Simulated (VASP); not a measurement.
# YbAl3: structure and properties in VASP, part 3 of 11

Wanted: the relaxed cell of YbAl3 and its properties. The start is a computed cell from the Materials Project.

VASP 6.6.1, plane waves and PAW; the level of theory is named at each step.

Still holding for the runs below: The k-mesh is coarse for a metal. DFT+U on an f shell has many metastable occupations, and no search among them was made.

So far. Step 2 (Magnetic order: ferromagnetic): The moments fall under 0.1 μB, and the mesh shows no gap. Step 3 (Magnetic order: antiferromagnetic, q = (0, 0, 1/2)): The energy lies -4.2 meV an atom from the first pattern, a difference of sampling, since both runs hold the same state. The moments fall under 0.1 μB, and the mesh shows no gap.

## Step 4: Magnetic order: antiferromagnetic, q = (1/2, 1/2, 1/2)

Level of this step: PBEsol, DFT+U (Yb f 5 eV), spin-polarised from an antiferromagnetic start; plane waves and PAW (Yb, Al) (VASP).

Next, a pattern with opposite moments, which needs a doubled cell; q is given in the reciprocal vectors of the primitive cell.

INCAR

```
SYSTEM = YbAl3
PREC = Accurate
ENCUT = 450
EDIFF = 1E-06
NELM = 150
ISMEAR = 1
SIGMA = 0.2
LREAL = .FALSE.
ALGO = Normal
GGA = PS
NBANDS = 45
ISPIN = 2
MAGMOM = 1 -1 0 0 0 0 0 0
LDAU = .TRUE.
LDAUTYPE = 2
LDAUL = 3 -1
LDAUU = 5 0
LDAUJ = 0 0
LDAUPRINT = 1
LASPH = .TRUE.
LMAXMIX = 6
AMIX = 0.2
BMIX = 1E-04
AMIX_MAG = 0.8
BMIX_MAG = 1E-04
LORBIT = 11
LWAVE = .FALSE.
LCHARG = .FALSE.
KPAR = 8
ISIF = 2
```

POSCAR

```
YbAl3
1.0
    8.5842000000      0.0000000000      0.0000000000
    4.2921000000      4.2921000000      0.0000000000
    4.2921000000      0.0000000000      4.2921000000
Yb Al
2 6
Direct
    0.0000000000      0.0000000000      0.0000000000
    0.5000000000      0.0000000000      0.0000000000
    0.5000000000      0.5000000000      0.5000000000
    0.0000000000      0.5000000000      0.5000000000
    0.0000000000      0.5000000000      0.0000000000
    0.5000000000      0.5000000000      0.0000000000
    0.0000000000      0.0000000000      0.5000000000
    0.5000000000      0.0000000000      0.5000000000
```

KPOINTS

```
Automatic mesh
0
Gamma
5 5 5
0 0 0
```

Potentials, in the order of the species: Yb and Al (PBE family, release 64).

Started as:

```console
mpirun -np 8 vasp_std
```

Log:

```text
[... set-up lines as in an earlier step ...]
 entering main loop
       N       E                     dE             d eps       ncg     rms          rms(c)
DAV:   1     0.448459854670E+03    0.44846E+03   -0.19667E+04  2798   0.766E+03
DAV:   2     0.726538156492E+02   -0.37581E+03   -0.34745E+03  2771   0.993E+02
DAV:   3    -0.159468424116E+02   -0.88601E+02   -0.84837E+02  2273   0.214E+02
DAV:   4    -0.293713033702E+02   -0.13424E+02   -0.13212E+02  3208   0.856E+01
DAV:   5    -0.330732742885E+02   -0.37020E+01   -0.36909E+01  3496   0.345E+01    0.558E+01
DAV:   6    -0.332260843795E+02   -0.15281E+00   -0.82099E+00  3224   0.103E+02    0.359E+01
DAV:   7    -0.333063232718E+02   -0.80239E-01   -0.28992E+00  2744   0.743E+01    0.254E+01
DAV:   8    -0.331295843239E+02    0.17674E+00   -0.21781E+00  2952   0.727E+01    0.180E+01
DAV:   9    -0.330710584277E+02    0.58526E-01   -0.11529E+00  3264   0.382E+01    0.522E+00
DAV:  10    -0.330872726698E+02   -0.16214E-01   -0.41125E-01  3472   0.165E+01    0.406E+00
DAV:  11    -0.331001699077E+02   -0.12897E-01   -0.13029E-01  2792   0.122E+00    0.503E+00
DAV:  12    -0.331026229077E+02   -0.24530E-02   -0.13689E-02  3424   0.103E+00    0.517E+00
DAV:  13    -0.330977484502E+02    0.48745E-02   -0.30837E-03  3248   0.204E+00    0.428E+00
DAV:  14    -0.330958128980E+02    0.19356E-02   -0.26106E-02  3264   0.446E+00    0.322E+00
DAV:  15    -0.330948722398E+02    0.94066E-03   -0.62583E-03  3160   0.333E+00    0.334E+00
DAV:  16    -0.330959300889E+02   -0.10578E-02   -0.41318E-03  3432   0.115E+00    0.493E+00
DAV:  17    -0.330971534558E+02   -0.12234E-02   -0.25511E-03  3288   0.338E+00    0.702E+00
DAV:  18    -0.330975403170E+02   -0.38686E-03   -0.13084E-03  3360   0.197E-01    0.759E+00
DAV:  19    -0.330973380104E+02    0.20231E-03   -0.80782E-05  3384   0.131E-01    0.783E+00
DAV:  20    -0.330978025117E+02   -0.46450E-03   -0.32670E-04  3256   0.148E+00    0.924E+00
DAV:  21    -0.330963434730E+02    0.14590E-02   -0.45944E-04  3344   0.541E-01    0.747E+00
DAV:  22    -0.330959032507E+02    0.44022E-03   -0.31233E-04  3496   0.318E-01    0.659E+00
DAV:  23    -0.330956656764E+02    0.23757E-03   -0.98667E-05  3456   0.210E-01    0.547E+00
DAV:  24    -0.330954752447E+02    0.19043E-03   -0.72369E-05  3352   0.187E-01    0.494E+00
DAV:  25    -0.330954548019E+02    0.20443E-04   -0.89554E-06  2344   0.663E-02    0.478E+00
DAV:  26    -0.330952193241E+02    0.23548E-03   -0.72299E-05  3176   0.127E-01    0.397E+00
DAV:  27    -0.330949010274E+02    0.31830E-03   -0.88689E-05  3408   0.389E-01    0.300E+00
DAV:  28    -0.330945680940E+02    0.33293E-03   -0.24636E-04  3320   0.358E-01    0.188E+00
DAV:  29    -0.330944184014E+02    0.14969E-03   -0.32228E-04  3368   0.179E-01    0.977E-01
DAV:  30    -0.330943892988E+02    0.29103E-04   -0.15407E-04  3376   0.108E-01    0.610E-01
DAV:  31    -0.330943743324E+02    0.14966E-04   -0.24487E-05  2768   0.593E-02    0.408E-01
DAV:  32    -0.330943686637E+02    0.56687E-05   -0.10975E-05  2328   0.592E-02    0.236E-01
DAV:  33    -0.330943660714E+02    0.25922E-05   -0.19161E-05  2768   0.543E-02    0.528E-02
DAV:  34    -0.330943669657E+02   -0.89429E-06   -0.10945E-05  2728   0.199E-02    0.310E-02
DAV:  35    -0.330943663258E+02    0.63988E-06   -0.33544E-07  1224   0.305E-02
   1 F= -.33094366E+02 E0= -.33088550E+02  d E =-.174493E-01  mag=     0.0000
```

The job ended after 2.1 min (8 MPI ranks of Intel Xeon 6975P-C (Granite Rapids), shared host; peak memory 3.6 GiB).

From OUTCAR (step 4):

```text
  LATTYP: Found a face centered cubic cell.
 ALAT       =     8.5842000000

The static configuration has the point symmetry O_h .

 Found     10 irreducible k-points:

   k-points           NKPTS =     10   k-points in BZ     NKDIM =     10   number of bands    NBANDS=     45

   dimension x,y,z NGX =    60 NGY =   42 NGZ =   42
   dimension x,y,z NGXF=   120 NGYF=   84 NGZF=   84

   ENCUT  =  450.0 eV  33.07 Ry    5.75 a.u.  14.85 10.50 10.50*2*pi/ulx,y,z

   NELECT =      66.0000    total number of electrons

atom =   1  type =  1  l = 3

 onsite density matrix

spin component  1

  0.9774  0.0000  0.0037  0.0000  0.0000  0.0000 -0.0000
  0.0000  0.9742 -0.0000  0.0000 -0.0000  0.0000  0.0000
  0.0037 -0.0000  0.9754  0.0000 -0.0000  0.0000 -0.0000
  0.0000  0.0000  0.0000  0.9802  0.0000 -0.0000  0.0000
  0.0000 -0.0000 -0.0000  0.0000  0.9754  0.0000 -0.0037
  0.0000  0.0000  0.0000 -0.0000  0.0000  0.9726 -0.0000
 -0.0000  0.0000 -0.0000  0.0000 -0.0037 -0.0000  0.9774

spin component  2

  0.9774  0.0000  0.0037  0.0000  0.0000  0.0000 -0.0000
  0.0000  0.9743 -0.0000  0.0000 -0.0000  0.0000  0.0000
  0.0037 -0.0000  0.9755  0.0000 -0.0000  0.0000 -0.0000
  0.0000  0.0000  0.0000  0.9802  0.0000 -0.0000  0.0000
  0.0000 -0.0000 -0.0000  0.0000  0.9755  0.0000 -0.0037
  0.0000  0.0000  0.0000 -0.0000  0.0000  0.9726 -0.0000
 -0.0000  0.0000 -0.0000  0.0000 -0.0037 -0.0000  0.9774

 occupancies and eigenvectors

  o =  0.9726  v =  0.0000 -0.0000 -0.0000  0.0000 -0.0002 -1.0000 -0.0002  0.0000  0.0000  0.0000  0.0000  0.0000  0.0000  0.0000      0.0000  0.0000  0.0000  0.0000  0.0000  0.0000  0.0000  0.0000  0.0000  0.0000  0.0000  0.0000  0.0000  0.0000
  o =  0.9726  v = -0.6124  0.0000  0.7906 -0.0000 -0.0002 -0.0000 -0.0002  0.0000  0.0000  0.0000  0.0000  0.0000  0.0000  0.0000      0.0000  0.0000  0.0000  0.0000  0.0000  0.0000  0.0000  0.0000  0.0000  0.0000  0.0000  0.0000  0.0000  0.0000
  o =  0.9726  v = -0.0002 -0.0000  0.0002  0.0000  0.7906 -0.0003  0.6124  0.0000  0.0000  0.0000  0.0000  0.0000  0.0000  0.0000      0.0000  0.0000  0.0000  0.0000  0.0000  0.0000  0.0000  0.0000  0.0000  0.0000  0.0000  0.0000  0.0000  0.0000
  o =  0.9726  v =  0.0000  0.0000  0.0000  0.0000  0.0000  0.0000  0.0000  0.0000  0.0000 -0.0000  0.0000 -0.0001  1.0000 -0.0001      0.0000  0.0000  0.0000  0.0000  0.0000  0.0000  0.0000  0.0000  0.0000  0.0000  0.0000  0.0000  0.0000  0.0000
  o =  0.9726  v =  0.0000  0.0000  0.0000  0.0000  0.0000  0.0000  0.0000 -0.6124  0.0000  0.7906  0.0000  0.0000  0.0000 -0.0000      0.0000  0.0000  0.0000  0.0000  0.0000  0.0000  0.0000  0.0000  0.0000  0.0000  0.0000  0.0000  0.0000  0.0000
  o =  0.9726  v =  0.0000  0.0000  0.0000  0.0000  0.0000  0.0000  0.0000  0.0000  0.0000  0.0000  0.0000  0.7906  0.0001  0.6124      0.0000  0.0000  0.0000  0.0000  0.0000  0.0000  0.0000  0.0000  0.0000  0.0000  0.0000  0.0000  0.0000  0.0000
  o =  0.9742  v = -0.0000 -1.0000  0.0000 -0.0000 -0.0000  0.0000  0.0000  0.0000  0.0000  0.0000  0.0000  0.0000  0.0000  0.0000      0.0000  0.0000  0.0000  0.0000  0.0000  0.0000  0.0000  0.0000  0.0000  0.0000  0.0000  0.0000  0.0000  0.0000
  o =  0.9743  v =  0.0000  0.0000  0.0000  0.0000  0.0000  0.0000  0.0000  0.0000 -1.0000  0.0000 -0.0000 -0.0000  0.0000  0.0000      0.0000  0.0000  0.0000  0.0000  0.0000  0.0000  0.0000  0.0000  0.0000  0.0000  0.0000  0.0000  0.0000  0.0000
  o =  0.9802  v =  0.7906 -0.0000  0.6124  0.0000  0.0000  0.0000 -0.0000  0.0000  0.0000  0.0000  0.0000  0.0000  0.0000  0.0000      0.0000  0.0000  0.0000  0.0000  0.0000  0.0000  0.0000  0.0000  0.0000  0.0000  0.0000  0.0000  0.0000  0.0000
  o =  0.9802  v = -0.0000 -0.0000 -0.0000  0.0181  0.6123 -0.0000 -0.7904  0.0000  0.0000  0.0000  0.0000  0.0000  0.0000  0.0000      0.0000  0.0000  0.0000  0.0000  0.0000  0.0000  0.0000  0.0000  0.0000  0.0000  0.0000  0.0000  0.0000  0.0000
  o =  0.9802  v = -0.0000 -0.0000  0.0000  0.9998 -0.0111  0.0000  0.0143  0.0000  0.0000  0.0000  0.0000  0.0000  0.0000  0.0000      0.0000  0.0000  0.0000  0.0000  0.0000  0.0000  0.0000  0.0000  0.0000  0.0000  0.0000  0.0000  0.0000  0.0000
  o =  0.9802  v =  0.0000  0.0000  0.0000  0.0000  0.0000  0.0000  0.0000 -0.7906 -0.0000 -0.6124 -0.0000 -0.0000 -0.0000  0.0000      0.0000  0.0000  0.0000  0.0000  0.0000  0.0000  0.0000  0.0000  0.0000  0.0000  0.0000  0.0000  0.0000  0.0000
  o =  0.9802  v =  0.0000  0.0000  0.0000  0.0000  0.0000  0.0000  0.0000  0.0000 -0.0000 -0.0000 -0.0036  0.6124 -0.0000 -0.7906      0.0000  0.0000  0.0000  0.0000  0.0000  0.0000  0.0000  0.0000  0.0000  0.0000  0.0000  0.0000  0.0000  0.0000
  o =  0.9802  v =  0.0000  0.0000  0.0000  0.0000  0.0000  0.0000  0.0000  0.0000  0.0000  0.0000 -1.0000 -0.0022  0.0000  0.0028      0.0000  0.0000  0.0000  0.0000  0.0000  0.0000  0.0000  0.0000  0.0000  0.0000  0.0000  0.0000  0.0000  0.0000

atom =   2  type =  1  l = 3

 onsite density matrix

spin component  1

  0.9774  0.0000  0.0037  0.0000 -0.0000  0.0000 -0.0000
  0.0000  0.9743  0.0000 -0.0000  0.0000  0.0000  0.0000
  0.0037  0.0000  0.9755  0.0000 -0.0000  0.0000 -0.0000
  0.0000 -0.0000  0.0000  0.9802  0.0000  0.0000 -0.0000
 -0.0000  0.0000 -0.0000  0.0000  0.9755 -0.0000 -0.0037
  0.0000  0.0000  0.0000  0.0000 -0.0000  0.9726 -0.0000
[...]
o =  0.9802  v =  0.0000  0.0000  0.0000  0.0000  0.0000  0.0000  0.0000  0.0000  0.0000  0.0000 -0.0069 -0.6124  0.0000  0.7906      0.0000  0.0000  0.0000  0.0000  0.0000  0.0000  0.0000  0.0000  0.0000  0.0000  0.0000  0.0000  0.0000  0.0000
  o =  0.9802  v =  0.0000  0.0000  0.0000  0.0000  0.0000  0.0000  0.0000 -0.7906 -0.0000 -0.6124 -0.0000  0.0000 -0.0000  0.0000      0.0000  0.0000  0.0000  0.0000  0.0000  0.0000  0.0000  0.0000  0.0000  0.0000  0.0000  0.0000  0.0000  0.0000
  o =  0.9802  v = -0.0000  0.0000  0.0000  1.0000 -0.0034 -0.0000  0.0044  0.0000  0.0000  0.0000  0.0000  0.0000  0.0000  0.0000      0.0000  0.0000  0.0000  0.0000  0.0000  0.0000  0.0000  0.0000  0.0000  0.0000  0.0000  0.0000  0.0000  0.0000
  o =  0.9802  v = -0.0000  0.0000 -0.0000  0.0056  0.6124  0.0000 -0.7906  0.0000  0.0000  0.0000  0.0000  0.0000  0.0000  0.0000      0.0000  0.0000  0.0000  0.0000  0.0000  0.0000  0.0000  0.0000  0.0000  0.0000  0.0000  0.0000  0.0000  0.0000
  o =  0.9802  v =  0.7906  0.0000  0.6124  0.0000 -0.0000  0.0000 -0.0000  0.0000  0.0000  0.0000  0.0000  0.0000  0.0000  0.0000      0.0000  0.0000  0.0000  0.0000  0.0000  0.0000  0.0000  0.0000  0.0000  0.0000  0.0000  0.0000  0.0000  0.0000

 E-fermi :   5.1793

 spin component 1
 k-point     1 :       0.0000    0.0000    0.0000
  band No.  band energies     occupation
    ...
     31       4.2242      1.00000
     32       4.2847      1.00000
     33       4.5604      1.00005
     34       4.5604      1.00005
     35       4.5604      1.00005
     36       6.4726     -0.00000
     37       6.8865     -0.00000
     38       8.2009     -0.00000
     39       8.2009     -0.00000
     40       8.2009     -0.00000
    ...

 k-point     2 :       0.2000    0.0000    0.0000
  band No.  band energies     occupation
    ...
     31       4.2356      1.00000
     32       4.3353      1.00000
     33       4.3375      1.00000
     34       5.1207      0.73649
     35       5.1207      0.73649
     36       7.2815     -0.00000
     37       7.2815     -0.00000
     38       7.4529     -0.00000
     39       7.7011     -0.00000
     40       8.7665     -0.00000
    ...

 k-point     3 :       0.4000    0.0000    0.0000
  band No.  band energies     occupation
    ...
     28       4.1966      1.00000
     29       4.2395      1.00000
     30       4.2579      1.00000
     31       4.3988      1.00000
     32       4.3988      1.00000
     33       5.2789      0.13103
     34       5.2789      0.13102
     35       5.4929     -0.02454
     36       7.2863     -0.00000
     37       7.2863     -0.00000
    ...

 k-point     4 :       0.0000    0.2000    0.0000
  band No.  band energies     occupation
    ...
     30       4.2700      1.00000
     31       4.2700      1.00000
     32       4.3345      1.00000
     33       4.4950      1.00001
     34       4.4950      1.00001
     35       5.1804      0.49521
     36       7.4425     -0.00000
     37       7.4425     -0.00000
     38       7.6700     -0.00000
     39       8.0542     -0.00000
    ...

  Total       -3.9364586     -3.9364586     -3.9364586      0.0000000     -0.0000000     -0.0000000
  in kB      -39.8819864    -39.8819864    -39.8819864      0.0000000     -0.0000000     -0.0000000
  external PRESSURE =     -39.8819864 kB  Pullay stress =       0.0000000 kB

  energy-cutoff  :      450.00
  volume of cell :      158.14
      direct lattice vectors                 reciprocal lattice vectors
     8.584200000  0.000000000  0.000000000     0.116493092 -0.116493092 -0.116493092
     4.292100000  4.292100000  0.000000000     0.000000000  0.232986184  0.000000000
     4.292100000  0.000000000  4.292100000     0.000000000  0.000000000  0.232986184

 POSITION                                       TOTAL-FORCE (eV/Angst)
 -----------------------------------------------------------------------------------
      0.00000      0.00000      0.00000        -0.000000      0.000000     -0.000000
      4.29210      0.00000      0.00000        -0.000000      0.000000     -0.000000
      8.58420      2.14605      2.14605         0.000000     -0.000000      0.000000
      4.29210      2.14605      2.14605        -0.000000     -0.000000      0.000000
      2.14605      2.14605      0.00000        -0.000000      0.000000     -0.000000
      6.43815      2.14605      0.00000        -0.000000     -0.000000     -0.000000
      2.14605      0.00000      2.14605         0.000000      0.000000      0.000000
      6.43815      0.00000      2.14605         0.000000      0.000000      0.000000
 -----------------------------------------------------------------------------------
    total drift:                               -0.000000     -0.000000     -0.000000

  FREE ENERGIE OF THE ION-ELECTRON SYSTEM (eV)
  ---------------------------------------------------
  free  energy   TOTEN  =       -33.0943663258 eV

  energy  without entropy=      -33.0769170490  energy(sigma->0) =      -33.08854990

 total charge
# of ion       s       p       d       f       tot
--------------------------------------------------
    1        2.137   6.078   0.546  13.656  22.417
    2        2.137   6.078   0.546  13.656  22.417
    3        0.435   0.330   0.000   0.000   0.765
    4        0.435   0.330   0.000   0.000   0.765
    5        0.435   0.330   0.000   0.000   0.765
    6        0.435   0.330   0.000   0.000   0.765
    7        0.435   0.330   0.000   0.000   0.765
    8        0.435   0.330   0.000   0.000   0.765
--------------------------------------------------
tot          6.884  14.133   1.091  27.312  49.421

 magnetization (x)
# of ion       s       p       d       f       tot
--------------------------------------------------
    1       -0.000  -0.000  -0.000  -0.000  -0.000
    2        0.000   0.000   0.000   0.000   0.000
    3        0.000   0.000   0.000   0.000   0.000
    4        0.000   0.000   0.000   0.000   0.000
    5        0.000   0.000   0.000   0.000   0.000
    6        0.000   0.000   0.000   0.000   0.000
    7        0.000   0.000   0.000   0.000   0.000
    8        0.000   0.000   0.000   0.000   0.000
--------------------------------------------------
tot          0.000   0.000   0.000   0.000   0.000

[... 1 part as in an earlier step ...]

[... 6 further parts left out ...]
```

At this level the cell is under a tension of 4.0 GPa, so at these settings it is away from equilibrium.

This step gave:

```
SCF cycles              : 35
irreducible k-points    : 10
symmetry operations     : 48
free energy (TOTEN)     : -33.09 eV
energy at zero smearing : -33.09 eV
Fermi energy            : 5.179 eV
pressure                : -3.988 GPa
```

The energy lies +0.4 meV an atom from the first pattern, a difference of sampling, since both runs hold the same state. The moments fall under 0.1 μB, and the mesh shows no gap.

(Part 3 of 11 ends here.)

[Lines on the potential files, build, host, timing and source positions are cut from VASP's logs without a mark.]

[Logs are printed without paths, hosts, clocks, repeated set-up lines and the standing remarks that a program may print on its own settings, such as how far it seeks lower states.]

[Hosts, paths, dates, database ids (printed as entryN), source tags and the programs' standing remarks are cut or masked in the printed files.]

[A measured line is paired with the nearest computed mode of its activity, which favours agreement.]

[In band tables of VASP the shares of atoms and orbitals are scaled to a sum of 1 inside the atoms' spheres.]
